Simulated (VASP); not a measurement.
# Cr in VASP: single point with PBE

Aim: the single point of Cr with PBE.

Everything below comes from runs of VASP 6.6.1. Logs are shortened: lines on timing, memory, paths and dates and some standing lists are left out, and cuts for length are marked.

### 1 Starting point

The cell holds a slab with vacuum, 1 atom: a = 2.608 Å, b = 2.608 Å, c = 14.000 Å, α = 90.00°, β = 90.00°, γ = 120.00°.

The cell was built by a generator and needn't be a form met in nature.

### 2 Single point, PBE

Input file INCAR:

```
PREC = Accurate ; ENCUT = 520
EDIFF = 1E-7 ; ISMEAR = -1
SIGMA = 0.05 ; LREAL = F
LASPH = T ; NELM = 100
ALGO = Normal ; ISIF = 2
LWAVE = F ; LCHARG = F
GGA = PE ; NBANDS = 12
```

Input file KPOINTS:

```
regular mesh
0
Gamma
  27 27 1
```

Input file POSCAR:

```
Cr
1.0
    2.6080294500      0.0000000000      0.0000000000
   -1.3040147200      2.2586199900      0.0000000000
    0.0000000000      0.0000000000     14.0000000000
Cr
1
Direct
    0.0000000000      0.0000000000      0.5000000000
```

Potentials or basis: VASP PAW PBE potentials, release 64 (Cr_pv).

Started as:

```bash
$ cat potpaw_PBE.64/Cr_pv/POTCAR > POTCAR
$ mpirun -np 1 vasp_std > vasp.out
```

OUTCAR:

```text
PREC = Accurate
   ENCUT = 520
   EDIFF = 1E-7
   ISMEAR = -1
   LREAL = F
   LASPH = T
   NELM = 100
   ISIF = 2
   GGA = PE

 ion  position               nearest neighbor table
   1  0.000  0.000  0.500-

  LATTYP: Found a hexagonal cell.
 ALAT       =     2.6080294500
 C/A-ratio  =     5.3680375427

  Lattice vectors:

 A1 = (   2.6080294500,   0.0000000000,   0.0000000000)
 A2 = (  -1.3040147200,   2.2586199900,   0.0000000000)
 A3 = (   0.0000000000,   0.0000000000,  14.0000000000)

Analysis of symmetry for initial positions (statically):
=====================================================================
 Subroutine PRICEL returns:
 Original cell was already a primitive cell.

 Routine SETGRP: Setting up the symmetry group for a
 hexagonal supercell.

 Subroutine GETGRP returns: Found 24 space group operations
 (whereof 24 operations were pure point group operations)
 out of a pool of 24 trial point group operations.

The static configuration has the point symmetry D_6h.

Analysis of symmetry for dynamics (positions and initial velocities):
=====================================================================
 Subroutine PRICEL returns:
 Original cell was already a primitive cell.

 Routine SETGRP: Setting up the symmetry group for a
 hexagonal supercell.

 Subroutine GETGRP returns: Found 24 space group operations
 (whereof 24 operations were pure point group operations)
 out of a pool of 24 trial point group operations.

The dynamic configuration has the point symmetry D_6h.

 Subroutine INISYM returns: Found 24 space group operations
 (whereof 24 operations are pure point group operations),
 and found     1 'primitive' translations

----------------------------------------------------------------------------------------

                                     Primitive cell

  volume of cell :      82.4677

  direct lattice vectors                    reciprocal lattice vectors
     2.608029450  0.000000000  0.000000000     0.383431253  0.221374114  0.000000000
    -1.304014720  2.258619990  0.000000000     0.000000000  0.442748229  0.000000000
     0.000000000  0.000000000 14.000000000     0.000000000  0.000000000  0.071428571

  length of vectors
     2.608029450  2.608029649 14.000000000     0.442748263  0.442748229  0.071428571

  position of ions in fractional coordinates (direct lattice)
     0.000000000  0.000000000  0.500000000

  ion indices of the primitive-cell ions
   primitive index   ion index
                 1           1

----------------------------------------------------------------------------------------

 KPOINTS: regular mesh

Automatic generation of k-mesh.
 Grid dimensions read from file:
 generate k-points for:   27   27    1

 Generating k-lattice:

  Cartesian coordinates                     Fractional coordinates (reciprocal lattice)
     0.014201158  0.008199041  0.000000000     0.037037037  0.000000000  0.000000000
     0.000000000  0.016398083  0.000000000     0.000000000  0.037037037  0.000000000
     0.000000000  0.000000000  0.071428571     0.000000000  0.000000000  1.000000000

  Length of vectors
     0.016398084  0.016398083  0.071428571

  Shift w.r.t. Gamma in fractional coordinates (k-lattice)
     0.000000000  0.000000000  0.000000000

 Subroutine IBZKPT returns following result:
 ===========================================

 Found     75 irreducible k-points:

 Following reciprocal coordinates:
            Coordinates               Weight
  0.000000  0.000000  0.000000      1.000000
  0.037037 -0.000000  0.000000      6.000000
  0.074074 -0.000000  0.000000      6.000000
  0.111111 -0.000000  0.000000      6.000000
  0.148148  0.000000  0.000000      6.000000
  0.185185  0.000000  0.000000      6.000000
[... 16 lines left out ...]
  0.333333  0.037037  0.000000     12.000000
  0.370370  0.037037  0.000000     12.000000
 [... further k-points ...]
   k-points           NKPTS =     75   k-points in BZ     NKDIM =     75   number of bands    NBANDS=     12
   number of dos      NEDOS =    301   number of ions     NIONS =      1
   total plane-waves  NPLWV =  43200
   dimension x,y,z NGX =    20 NGY =   20 NGZ =  108
   dimension x,y,z NGXF=    40 NGYF=   40 NGZF=  216
   ions per type =               1
   NGX,Y,Z   is equivalent  to a cutoff of  12.75, 12.75, 12.82 a.u.
   NGXF,Y,Z  is equivalent  to a cutoff of  25.50, 25.50, 25.65 a.u.
 SYSTEM =  unknown system
   PREC   = accura    normal or accurate (medium, high low for compatibility)
   ISTART =      0    job   : 0-new  1-cont  2-samecut
   ICHARG =      2    charge: 1-file 2-atom 10-const
   ISPIN  =      1    spin polarized calculation?
   LNONCOLLINEAR =      F non collinear calculations
   LSORBIT =      F    spin-orbit coupling
   LASPH  =      T    aspherical Exc in radial PAW
   ENCUT  =  520.0 eV  38.22 Ry    6.18 a.u.   4.85  4.85 26.03*2*pi/ulx,y,z
   NELM   =    100;   NELMIN=  2; NELMDL= -5     # of ELM steps
   EDIFF  = 0.1E-06   stopping-criterion for ELM
   LREAL  =      F    real-space projection
   EDIFFG = 0.1E-05   stopping-criterion for IOM
   NSW    =      0    number of steps for IOM
   IBRION =     -1    ionic relax: 0-MD 1-quasi-New 2-CG
   NFREE  =      0    steps in history (QN), initial steepest desc. (CG)
   ISIF   =      2    stress and relaxation
   ISYM   =      2    0-nonsym 1-usesym 2-fastsym
   POTIM  = 0.5000    time-step for ionic-motion
   TEBEG  =    0.0;   TEEND  =   0.0 temperature during run
   PSTRESS=    0.0 pullay stress
   NELECT =      12.0000    total number of electrons
   NUPDOWN=      -1.0000    fix difference up-down
   EMIN   =  10.00;   EMAX   =-10.00  energy-range for DOS
   EFERMI =   0.00;   METHOD = LEGACY
   ISMEAR =    -1;   SIGMA  =   0.05  broadening in eV -4-tet -1-fermi 0-gaus
   EFERMI_NEDOS =   21; number of points for ismear=-14 and -15
   IALGO  =     38    algorithm
   IMIX   =      4    mixing-type and parameters
     AMIX     =   0.40;   BMIX     =  1.00
     AMIX_MAG =   1.60;   BMIX_MAG =  1.00
  volume/ion in A,a.u.               =      82.47       556.52
  Fermi-wavevector in a.u.,A,eV,Ry     =   0.861074  1.627195 10.088028  0.741449
  Thomas-Fermi vector in A             =   1.978674
   LORBIT       =      0    0 simple, 1 ext, 2 COOP (PROOUT), +10 PAW based schemes
   GGA     = PE    functional components
   LHFCALC =     F    Hartree Fock is set to
   AEXX    =    0.0000 exact exchange contribution
   IVDW    =     0    specifies the selected vdW correction
   LEPSILON=     F    determine dielectric tensor
   LRPA    =     F    only Hartree local field effects (RPA)
 non-spin polarized calculation
  energy-cutoff  :      520.00
  volume of cell :       82.47
 maximum number of plane-waves:      2253
 NGX is ok and might be reduce to    20
   NGX =  9   NGY =  9   NGZ = 53

 number of electron      11.9999991 magnetization

 Free energy of the ion-electron system (eV)
  ---------------------------------------------------
  ext. energy  EPLUGINS =         0.00000000
  ---------------------------------------------------
  free energy    TOTEN  =        -6.78805683 eV

  energy without entropy =       -6.76600705  energy(sigma->0) =       -6.77703194

 E-fermi :  -2.5973     XC(G=0):  -3.4906

 val. band max:       -2.5998217792   @ k =   0.2593   0.0741   0.0000
 cond. band min:      -2.5969371365   @ k =   0.0000   0.0000   0.0000
 fundamental gap:      0.0028846427
 Fermi energy:        -2.5972560217

 k-point     1 :       0.0000    0.0000    0.0000
  band No.  band energies     occupation
      1     -45.7695      2.00000
      2     -45.1078      2.00000
      3     -45.1078      2.00000
      4      -7.2544      2.00000
      5      -3.5984      2.00000
      6      -2.5969      0.99681
      7      -2.5969      0.99680
      8      -2.0979      0.00009
      9      -1.2756      0.00000
     10      -1.2756      0.00000
     11       1.8922      0.00000
     12       2.8268      0.00000

 k-point     2 :       0.0370   -0.0000    0.0000
  band No.  band energies     occupation
      1     -45.7685      2.00000
      2     -45.1151      2.00000
      3     -45.1095      2.00000
      4      -7.2050      2.00000
      5      -3.5796      2.00000
      6      -2.6216      1.23836
      7      -2.5689      0.72389
      8      -2.1811      0.00049
      9      -1.2820      0.00000
     10      -1.1765      0.00000
     11       1.9303      0.00000
     12       2.8735      0.00000

 k-point     3 :       0.0741   -0.0000    0.0000
  band No.  band energies     occupation
      1     -45.7656      2.00000
      2     -45.1366      2.00000
      3     -45.1145      2.00000
      4      -7.0584      2.00000
      5      -3.5242      2.00000
      6      -2.6920      1.73852
      7      -2.4857      0.19409
      8      -2.3665      0.01960
      9      -1.3008      0.00000
     10      -0.9412      0.00000
     11       2.0447      0.00000
     12       3.0125      0.00000
[... 286 lines left out ...]
 k-point    23 :       0.3333    0.0370    0.0000
  band No.  band energies     occupation
      1     -45.7093      2.00000
      2     -45.5305      2.00000
      3     -45.2107      2.00000
      4      -4.9207      2.00000
      5      -3.8106      2.00000
      6      -2.3704      0.02120
      7      -2.1780      0.00046
      8      -1.6697      0.00000
      9      -0.6099      0.00000
     10       2.7592      0.00000
     11       4.8562      0.00000
     12       5.3438      0.00000

 k-point    24 :       0.3704    0.0370    0.0000
  band No.  band energies     occupation
      1     -45.7029      2.00000
      2     -45.5736      2.00000
      3     -45.2214      2.00000
      4      -4.9495      2.00000
      5      -3.9156      2.00000
      6      -2.2341      0.00140
      7      -1.7099      0.00000
      8      -1.5538      0.00000
      9      -0.3155      0.00000
     10       3.4813      0.00000
     11       4.8527      0.00000
     12       5.9979      0.00000

 [... further k-points ...]
[... 5 lines left out ...]
  --------------------------------------------------------------------------------------
  -------------------------------------------------------------------------------------
  Total       -4.0568311     -4.0568319     -0.0053734     -0.0000000      0.0000000      0.0000000
  in kB      -78.8158950    -78.8159112     -0.1043938     -0.0000002      0.0000000      0.0000000
  external PRESSURE =     -52.5787333 kB  Pullay stress =       0.0000000 kB

 VOLUME and BASIS-vectors are now :
 -----------------------------------------------------------------------------
  energy-cutoff  :      520.00
  volume of cell :       82.47
      direct lattice vectors                 reciprocal lattice vectors
     2.608029450  0.000000000  0.000000000     0.383431253  0.221374114  0.000000000
    -1.304014720  2.258619990  0.000000000     0.000000000  0.442748229  0.000000000
     0.000000000  0.000000000 14.000000000     0.000000000  0.000000000  0.071428571

 POSITION                                       TOTAL-FORCE (eV/Angst)
 -----------------------------------------------------------------------------------
      0.00000      0.00000      7.00000         0.000000      0.000000      0.000000
 -----------------------------------------------------------------------------------
    total drift:                               -0.000000      0.000000      0.000000

  FREE ENERGIE OF THE ION-ELECTRON SYSTEM (eV)
  ---------------------------------------------------
  free  energy   TOTEN  =        -6.7880568315 eV

  energy  without entropy=       -6.7660070547  energy(sigma->0) =       -6.77703194
```

Run time: 88 s. Hardware: 1 thread of Intel Xeon Platinum 8488C (Sapphire Rapids), shared host; peak memory 0.23 GiB.

Results:

| Quantity | Value |
| --- | --- |
| Free energy | -6.7881 eV |
| Band gap on the k mesh | none (metal or under the smearing width) |

Levels at points of the mesh, in eV from the Fermi level:
```tsv
k point	band 3	band 4	band 5	band 6	band 7	band 8	band 9	band 10
(0.00, 0.00, 0.00)	-42.51	-4.66	-1.00	0.00	0.00	0.50	1.32	1.32
```

Caveat: the run has no spin polarisation. Spin polarisation is off, so any magnetic state and its effect on volume and gap are missing.
